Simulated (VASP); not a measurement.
# TlBi in VASP: a series of runs

The runs below take TlBi through single point, with PBE.

Everything below comes from runs of VASP 6.6.1. Logs are shortened: lines on timing, memory, paths and dates and some standing lists are left out, and cuts for length are marked.

### 1 The structure

The cell holds a slab with vacuum, 2 atoms: a = 4.945 Å, b = 4.945 Å, c = 13.600 Å, α = 90.00°, β = 90.00°, γ = 120.00°.

The cell was built by a generator and needn't be a form met in nature.

### 2 Single point, PBE

INCAR reads:

```
SYSTEM = TlBi
PREC = Accurate ; ENCUT = 520
EDIFF = 1E-7 ; ISMEAR = -1
SIGMA = 0.05 ; LREAL = .FALSE.
LASPH = .TRUE. ; NELM = 60
ALGO = Normal ; ISIF = 2
LWAVE = .FALSE. ; LCHARG = .FALSE.
GGA = PE ; NBANDS = 21
```

KPOINTS reads:

```
Automatic mesh
0
G
  6 6 1
  0 0 0
```

POSCAR reads:

```
TlBi
1.0
    4.9449047717      0.0000002874      0.0000000000
   -2.4724526347      4.2824130079      0.0000000000
    0.0000000000      0.0000000000     13.6000000000
Tl Bi
1 1
Direct
    0.3333333333      0.6666666667      0.5307485588
    0.6666666667      0.3333333333      0.4692514412
```

Potentials or basis: VASP PAW PBE potentials, release 64 (Tl_d, Bi_d).

The run is started by

```bash
cat potpaw_PBE.64/Tl_d/POTCAR potpaw_PBE.64/Bi_d/POTCAR > POTCAR
mpirun -np 1 vasp_std > vasp.out
```

OUTCAR:

```text
SYSTEM = TlBi
   PREC = Accurate
   ENCUT = 520
   EDIFF = 1E-7
   ISMEAR = -1
   LREAL = .FALSE.
   LASPH = .TRUE.
   NELM = 60
   ISIF = 2
   GGA = PE

 ion  position               nearest neighbor table
   1  0.333  0.667  0.531-   2 2.97   2 2.97   2 2.97
   2  0.667  0.333  0.469-   1 2.97   1 2.97   1 2.97

  LATTYP: Found a hexagonal cell.
 ALAT       =     4.9449047717
 C/A-ratio  =     2.7503057446

  Lattice vectors:

 A1 = (   4.9449047717,   0.0000002874,   0.0000000000)
 A2 = (  -2.4724526347,   4.2824130079,   0.0000000000)
 A3 = (   0.0000000000,   0.0000000000,  13.6000000000)

Analysis of symmetry for initial positions (statically):
=====================================================================
 Subroutine PRICEL returns:
 Original cell was already a primitive cell.

 Routine SETGRP: Setting up the symmetry group for a
 hexagonal supercell.

 Subroutine GETGRP returns: Found  6 space group operations
 (whereof  6 operations were pure point group operations)
 out of a pool of 24 trial point group operations.

The static configuration has the point symmetry C_3v.

Analysis of symmetry for dynamics (positions and initial velocities):
=====================================================================
 Subroutine PRICEL returns:
 Original cell was already a primitive cell.

 Routine SETGRP: Setting up the symmetry group for a
 hexagonal supercell.

 Subroutine GETGRP returns: Found  6 space group operations
 (whereof  6 operations were pure point group operations)
 out of a pool of 24 trial point group operations.

The dynamic configuration has the point symmetry C_3v.

 Subroutine INISYM returns: Found  6 space group operations
 (whereof  6 operations are pure point group operations),
 and found     1 'primitive' translations

----------------------------------------------------------------------------------------

                                     Primitive cell

  volume of cell :     287.9953

  direct lattice vectors                    reciprocal lattice vectors
     4.944904772  0.000000287  0.000000000     0.202228357  0.116756612  0.000000000
    -2.472452635  4.282413008  0.000000000    -0.000000014  0.233513200  0.000000000
     0.000000000  0.000000000 13.600000000     0.000000000  0.000000000  0.073529412

  length of vectors
     4.944904772  4.944904772 13.600000000     0.233513200  0.233513200  0.073529412

  position of ions in fractional coordinates (direct lattice)
     0.333333333  0.666666667  0.530748559
     0.666666667  0.333333333  0.469251441

  ion indices of the primitive-cell ions
   primitive index   ion index
                 1           1
                 2           2

----------------------------------------------------------------------------------------

 KPOINTS: Automatic mesh

Automatic generation of k-mesh.
 Grid dimensions read from file:
 generate k-points for:    6    6    1

 Generating k-lattice:

  Cartesian coordinates                     Fractional coordinates (reciprocal lattice)
     0.033704726  0.019459435  0.000000000     0.166666667  0.000000000  0.000000000
    -0.000000002  0.038918867  0.000000000     0.000000000  0.166666667  0.000000000
     0.000000000  0.000000000  0.073529412     0.000000000  0.000000000  1.000000000

  Length of vectors
     0.038918867  0.038918867  0.073529412

  Shift w.r.t. Gamma in fractional coordinates (k-lattice)
     0.000000000  0.000000000  0.000000000

 Subroutine IBZKPT returns following result:
 ===========================================

 Found      7 irreducible k-points:

 Following reciprocal coordinates:
            Coordinates               Weight
  0.000000  0.000000  0.000000      1.000000
  0.166667  0.000000  0.000000      6.000000
  0.333333 -0.000000  0.000000      6.000000
  0.500000 -0.000000  0.000000      3.000000
  0.166667  0.166667  0.000000      6.000000
  0.333333  0.166667  0.000000     12.000000
  0.333333  0.333333  0.000000      2.000000
   k-points           NKPTS =      7   k-points in BZ     NKDIM =      7   number of bands    NBANDS=     21
   number of dos      NEDOS =    301   number of ions     NIONS =      2
   total plane-waves  NPLWV = 172800
   dimension x,y,z NGX =    40 NGY =   40 NGZ =  108
   dimension x,y,z NGXF=    80 NGYF=   80 NGZF=  216
   ions per type =               1   1
   NGX,Y,Z   is equivalent  to a cutoff of  13.45, 13.45, 13.20 a.u.
   NGXF,Y,Z  is equivalent  to a cutoff of  26.90, 26.90, 26.40 a.u.
 SYSTEM =  TlBi
   PREC   = accura    normal or accurate (medium, high low for compatibility)
   ISTART =      0    job   : 0-new  1-cont  2-samecut
   ICHARG =      2    charge: 1-file 2-atom 10-const
   ISPIN  =      1    spin polarized calculation?
   LNONCOLLINEAR =      F non collinear calculations
   LSORBIT =      F    spin-orbit coupling
   LASPH  =      T    aspherical Exc in radial PAW
   ENCUT  =  520.0 eV  38.22 Ry    6.18 a.u.   9.19  9.19 25.29*2*pi/ulx,y,z
   NELM   =     60;   NELMIN=  2; NELMDL= -5     # of ELM steps
   EDIFF  = 0.1E-06   stopping-criterion for ELM
   LREAL  =      F    real-space projection
   EDIFFG = 0.1E-05   stopping-criterion for IOM
   NSW    =      0    number of steps for IOM
   IBRION =     -1    ionic relax: 0-MD 1-quasi-New 2-CG
   NFREE  =      0    steps in history (QN), initial steepest desc. (CG)
   ISIF   =      2    stress and relaxation
   ISYM   =      2    0-nonsym 1-usesym 2-fastsym
   POTIM  = 0.5000    time-step for ionic-motion
   TEBEG  =    0.0;   TEEND  =   0.0 temperature during run
   PSTRESS=    0.0 pullay stress
   NELECT =      28.0000    total number of electrons
   NUPDOWN=      -1.0000    fix difference up-down
   EMIN   =  10.00;   EMAX   =-10.00  energy-range for DOS
   EFERMI =   0.00;   METHOD = LEGACY
   ISMEAR =    -1;   SIGMA  =   0.05  broadening in eV -4-tet -1-fermi 0-gaus
   EFERMI_NEDOS =   21; number of points for ismear=-14 and -15
   IALGO  =     38    algorithm
   IMIX   =      4    mixing-type and parameters
     AMIX     =   0.40;   BMIX     =  1.00
     AMIX_MAG =   1.60;   BMIX_MAG =  1.00
  volume/ion in A,a.u.               =     144.00       971.74
  Fermi-wavevector in a.u.,A,eV,Ry     =   0.752776  1.422540  7.710035  0.566672
  Thomas-Fermi vector in A             =   1.850064
   LORBIT       =      0    0 simple, 1 ext, 2 COOP (PROOUT), +10 PAW based schemes
   GGA     = PE    functional components
   LHFCALC =     F    Hartree Fock is set to
   AEXX    =    0.0000 exact exchange contribution
   IVDW    =     0    specifies the selected vdW correction
   LEPSILON=     F    determine dielectric tensor
   LRPA    =     F    only Hartree local field effects (RPA)
 non-spin polarized calculation
  energy-cutoff  :      520.00
  volume of cell :      288.00
 maximum number of plane-waves:      7778
 NGX is ok and might be reduce to    40
   NGX = 19   NGY = 19   NGZ = 51

 number of electron      27.9999995 magnetization

 Free energy of the ion-electron system (eV)
  ---------------------------------------------------
  ext. energy  EPLUGINS =         0.00000000
  ---------------------------------------------------
  free energy    TOTEN  =        -5.22790733 eV

  energy without entropy =       -5.22348934  energy(sigma->0) =       -5.22569834

 E-fermi :  -2.0863     XC(G=0):  -3.2092

 val. band max:       -2.0896038306   @ k =   0.0000   0.0000   0.0000
 cond. band min:      -1.2999550587   @ k =   0.5000  -0.0000   0.0000
 fundamental gap:      0.7896487719
 Fermi energy:        -2.0862769712

 k-point     1 :       0.0000    0.0000    0.0000
  band No.  band energies     occupation
      1     -24.2637      2.00000
      2     -24.2637      2.00000
      3     -24.2160      2.00000
      4     -24.2160      2.00000
      5     -24.2156      2.00000
      6     -13.5796      2.00000
      7     -13.3265      2.00000
      8     -13.3265      2.00000
      9     -13.2463      2.00000
     10     -13.2463      2.00000
     11     -12.5321      2.00000
     12      -6.1986      2.00000
     13      -2.3311      1.98515
     14      -2.0896      1.03326
     15      -2.0896      1.03326
     16       0.5445      0.00000
     17       1.8500      0.00000
     18       1.8500      0.00000
     19       2.1257      0.00000
     20       2.6659      0.00000
     21       3.3345      0.00000

 k-point     2 :       0.1667    0.0000    0.0000
  band No.  band energies     occupation
      1     -24.2643      2.00000
      2     -24.2632      2.00000
      3     -24.2163      2.00000
      4     -24.2159      2.00000
      5     -24.2151      2.00000
      6     -13.6048      2.00000
      7     -13.3260      2.00000
      8     -13.3208      2.00000
      9     -13.2492      2.00000
     10     -13.2418      2.00000
     11     -12.3602      2.00000
     12      -6.6303      2.00000
     13      -3.0507      2.00000
     14      -2.4274      1.99783
     15      -1.0884      0.00000
     16       0.5727      0.00000
     17       1.3953      0.00000
     18       2.3941      0.00000
     19       2.4719      0.00000
     20       2.8555      0.00000
     21       3.6948      0.00000

 k-point     3 :       0.3333   -0.0000    0.0000
  band No.  band energies     occupation
      1     -24.2656      2.00000
      2     -24.2622      2.00000
      3     -24.2167      2.00000
      4     -24.2156      2.00000
      5     -24.2142      2.00000
      6     -13.6502      2.00000
      7     -13.3187      2.00000
      8     -13.3124      2.00000
      9     -13.2552      2.00000
     10     -13.2296      2.00000
     11     -11.9639      2.00000
     12      -7.5514      2.00000
     13      -3.0571      2.00000
     14      -2.9443      2.00000
     15      -1.0561      0.00000
     16       0.2448      0.00000
     17       2.0756      0.00000
     18       3.2020      0.00000
     19       3.3948      0.00000
     20       3.5263      0.00000
     21       4.1963      0.00000

 k-point     4 :       0.5000   -0.0000    0.0000
  band No.  band energies     occupation
      1     -24.2662      2.00000
      2     -24.2617      2.00000
      3     -24.2169      2.00000
      4     -24.2154      2.00000
      5     -24.2137      2.00000
      6     -13.6707      2.00000
      7     -13.3140      2.00000
      8     -13.3096      2.00000
      9     -13.2581      2.00000
     10     -13.2219      2.00000
     11     -11.7178      2.00000
     12      -8.0419      2.00000
     13      -3.1569      2.00000
     14      -2.8658      2.00000
     15      -1.3000      0.00000
     16      -0.0014      0.00000
     17       2.7407      0.00000
     18       3.4535      0.00000
     19       3.8661      0.00000
     20       3.8750      0.00000
     21       4.5073      0.00000

 k-point     5 :       0.1667    0.1667    0.0000
  band No.  band energies     occupation
      1     -24.2650      2.00000
      2     -24.2628      2.00000
      3     -24.2165      2.00000
      4     -24.2157      2.00000
      5     -24.2144      2.00000
      6     -13.6385      2.00000
      7     -13.3220      2.00000
      8     -13.3140      2.00000
      9     -13.2529      2.00000
     10     -13.2339      2.00000
     11     -12.0733      2.00000
     12      -7.2960      2.00000
     13      -3.1389      2.00000
     14      -3.0224      2.00000
     15      -0.5868      0.00000
     16       0.6417      0.00000
     17       1.4170      0.00000
     18       2.6196      0.00000
     19       3.1085      0.00000
     20       3.3647      0.00000
     21       3.8936      0.00000

 k-point     6 :       0.3333    0.1667    0.0000
  band No.  band energies     occupation
      1     -24.2655      2.00000
      2     -24.2625      2.00000
      3     -24.2167      2.00000
      4     -24.2156      2.00000
      5     -24.2137      2.00000
      6     -13.6681      2.00000
      7     -13.3143      2.00000
      8     -13.3111      2.00000
      9     -13.2573      2.00000
     10     -13.2235      2.00000
     11     -11.7241      2.00000
     12      -7.9827      2.00000
     13      -3.7457      2.00000
     14      -2.6310      1.99996
     15      -0.9969      0.00000
     16       0.7662      0.00000
     17       2.4860      0.00000
     18       2.7404      0.00000
     19       3.5733      0.00000
     20       4.0839      0.00000
     21       4.2680      0.00000

 k-point     7 :       0.3333    0.3333    0.0000
  band No.  band energies     occupation
      1     -24.2641      2.00000
      2     -24.2639      2.00000
      3     -24.2166      2.00000
      4     -24.2157      2.00000
      5     -24.2135      2.00000
      6     -13.6752      2.00000
      7     -13.3127      2.00000
      8     -13.3103      2.00000
      9     -13.2588      2.00000
     10     -13.2211      2.00000
     11     -11.5907      2.00000
     12      -8.1761      2.00000
     13      -4.1836      2.00000
     14      -2.3184      1.98091
     15      -1.1958      0.00000
     16       2.1176      0.00000
     17       2.2814      0.00000
     18       2.5236      0.00000
     19       3.8988      0.00000
     20       3.9818      0.00000
     21       4.0261      0.00000

------------------------ aborting loop because EDIFF is reached ----------------------------------------

  FORCE on cell =-STRESS in cart. coord.  units (eV):
  Direction    XX          YY          ZZ          XY          YZ          ZX
  --------------------------------------------------------------------------------------
  -------------------------------------------------------------------------------------
  Total       -0.1055738     -0.1055738     -0.0378828     -0.0000000      0.0000000      0.0000000
  in kB       -0.5873291     -0.5873291     -0.2107496     -0.0000000      0.0000000      0.0000000
  external PRESSURE =      -0.4618026 kB  Pullay stress =       0.0000000 kB

 VOLUME and BASIS-vectors are now :
 -----------------------------------------------------------------------------
  energy-cutoff  :      520.00
  volume of cell :      288.00
      direct lattice vectors                 reciprocal lattice vectors
     4.944904772  0.000000287  0.000000000     0.202228357  0.116756612  0.000000000
    -2.472452635  4.282413008  0.000000000    -0.000000014  0.233513200  0.000000000
     0.000000000  0.000000000 13.600000000     0.000000000  0.000000000  0.073529412

 POSITION                                       TOTAL-FORCE (eV/Angst)
 -----------------------------------------------------------------------------------
     -0.00000      2.85494      7.21818         0.000000     -0.000000     -0.007154
      2.47245      1.42747      6.38182        -0.000000      0.000000      0.007154
 -----------------------------------------------------------------------------------
    total drift:                                0.000001     -0.000000     -0.000369

  FREE ENERGIE OF THE ION-ELECTRON SYSTEM (eV)
  ---------------------------------------------------
  free  energy   TOTEN  =        -5.2279073307 eV

  energy  without entropy=       -5.2234893400  energy(sigma->0) =       -5.22569834
```

It took 2.1 min on 1 thread of Intel Xeon Platinum 8124M at 3.00GHz (Skylake/Cascade Lake), shared host; peak memory 0.42 GiB.

What came out:

```
Free energy            : -5.2279 eV
Largest force          : 0.007 eV/Å
Band gap on the k mesh : none (metal or under the smearing width)
```

Forces in eV/Å, atoms in the order of the input:
```
Tl   0.000  0.000 -0.007
Bi   0.000  0.000  0.007
```

Levels at points of the mesh, in eV from the Fermi level:
| k point | band 10 | band 11 | band 12 | band 13 | band 14 | band 15 | band 16 | band 17 | band 18 | band 19 |
| --- | --- | --- | --- | --- | --- | --- | --- | --- | --- | --- |
| (0.00, 0.00, 0.00) | -11.16 | -10.45 | -4.11 | -0.24 | 0.00 | 0.00 | 2.63 | 3.94 | 3.94 | 4.21 |
| (0.50, 0.00, 0.00) | -11.14 | -9.63 | -5.96 | -1.07 | -0.78 | 0.79 | 2.08 | 4.83 | 5.54 | 5.95 |

Caveat: spin-orbit coupling is left out, which moves the levels of the heavy elements.

### 3 Single point, PBE

This run uses another cell than the first one, of 145.26 Å³/atom, 1.009 times its volume.

INCAR reads:

```
PREC = Accurate
ENCUT = 520
EDIFF = 1E-6
ISMEAR = -1
SIGMA = 0.05
LREAL = F
LASPH = T
NELM = 60
ALGO = Normal
ISIF = 2
LWAVE = F
LCHARG = F
GGA = PE
NBANDS = 21
```

KPOINTS reads:

```
Automatic mesh
0
Gamma
  6 6 1
```

POSCAR reads:

```
TlBi
1.0
    4.9665480560      0.0000002886      0.0000000000
   -2.4832742780      4.3011566413      0.0000000000
    0.0000000000      0.0000000000     13.6000000000
Tl Bi
1 1
Direct
    0.3333333333      0.6666666667      0.5293072385
    0.6666666667      0.3333333333      0.4706927615
```

Potentials or basis: VASP PAW PBE potentials, release 64 (Tl_d, Bi_d).

The run is started by

```bash
cat potpaw_PBE.64/Tl_d/POTCAR potpaw_PBE.64/Bi_d/POTCAR > POTCAR
mpirun -np 1 vasp_std > vasp.out
```

OUTCAR:

```text
PREC = Accurate
   ENCUT = 520
   EDIFF = 1E-6
   ISMEAR = -1
   LREAL = F
   LASPH = T
   NELM = 60
   ISIF = 2
   GGA = PE

 ion  position               nearest neighbor table
   1  0.333  0.667  0.529-   2 2.98   2 2.98   2 2.98
   2  0.667  0.333  0.471-   1 2.98   1 2.98   1 2.98

  LATTYP: Found a hexagonal cell.
 ALAT       =     4.9665480560
 C/A-ratio  =     2.7383204283

  Lattice vectors:

[... 333 lines left out ...]
     20       3.9114      0.00000
     21       3.9771      0.00000

------------------------ aborting loop because EDIFF is reached ----------------------------------------

  FORCE on cell =-STRESS in cart. coord.  units (eV):
  Direction    XX          YY          ZZ          XY          YZ          ZX
  --------------------------------------------------------------------------------------
  -------------------------------------------------------------------------------------
  Total       -0.1935390     -0.1935390      0.0154943      0.0000000      0.0000000     -0.0000000
  in kB       -1.0673338     -1.0673338      0.0854484      0.0000000      0.0000000     -0.0000000
  external PRESSURE =      -0.6830731 kB  Pullay stress =       0.0000000 kB

 VOLUME and BASIS-vectors are now :
 -----------------------------------------------------------------------------
  energy-cutoff  :      520.00
  volume of cell :      290.52
      direct lattice vectors                 reciprocal lattice vectors
     4.966548056  0.000000289  0.000000000     0.201347084  0.116247808  0.000000000
    -2.483274278  4.301156641  0.000000000    -0.000000014  0.232495594  0.000000000
     0.000000000  0.000000000 13.600000000     0.000000000  0.000000000  0.073529412

 POSITION                                       TOTAL-FORCE (eV/Angst)
 -----------------------------------------------------------------------------------
     -0.00000      2.86744      7.19858         0.000000     -0.000000      0.059310
      2.48327      1.43372      6.40142        -0.000000      0.000000     -0.059310
 -----------------------------------------------------------------------------------
    total drift:                                0.000000     -0.000000      0.000421

  FREE ENERGIE OF THE ION-ELECTRON SYSTEM (eV)
  ---------------------------------------------------
  free  energy   TOTEN  =        -5.2258197266 eV

  energy  without entropy=       -5.2208950645  energy(sigma->0) =       -5.22335740
```

Wall time 1.9 min (1 thread of Intel Xeon Platinum 8124M at 3.00GHz (Skylake/Cascade Lake), shared host); peak memory 0.43 GiB.

What came out:

| Item | Value |
| --- | --- |
| Free energy | -5.2258 eV |
| Largest force | 0.059 eV/Å |
| Band gap on the k mesh | none (metal or under the smearing width) |

Forces in eV/Å, atoms in the order of the input:
```
Tl   0.000  0.000  0.059
Bi   0.000  0.000 -0.059
```

Caveat: spin-orbit coupling is left out, which moves the levels of the heavy elements.
